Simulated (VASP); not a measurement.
The cell holds one NaH (rock salt) (100) slab, with vacuum along c, ions free to move until forces fall under 0.03 eV/Å, no reconstruction beyond this cell, dipole correction on. Ionisation potential and electron affinity count from the cell's own band edges, surface states included.

Input:

```
NaH
1.0
    3.41286     0.00000     0.00000
    0.00000     3.41286     0.00000
    0.00000     0.00000    29.31516
Na H
6 6
Direct
  0.00000   0.50000   0.29453
  0.50000   0.00000   0.37647
  0.00000   0.50000   0.45880
  0.50000   0.00000   0.54120
  0.00000   0.50000   0.62353
  0.50000   0.00000   0.70547
  0.00000   0.50000   0.37647
  0.50000   0.00000   0.29390
  0.00000   0.50000   0.54116
  0.50000   0.00000   0.45884
  0.00000   0.50000   0.70610
  0.50000   0.00000   0.62353
```

Method: PBE GGA, VASP's PBE PAW potentials (set 64) (plane waves; VASP). Settings: 400 eV cut-off, 6×6×1 Γ-centred mesh, Gaussian smearing of 0.050 eV, potentials Na_pv H.

Slab and bulk use different k-meshes, so the surface energy is good to a few per cent at best.

surface energy: 0.20 J/m^2
ionisation potential: 4.19 eV
electron affinity: 0.90 eV

The cell is a thin slab with vacuum, built from NaH (rock salt): (100) face.
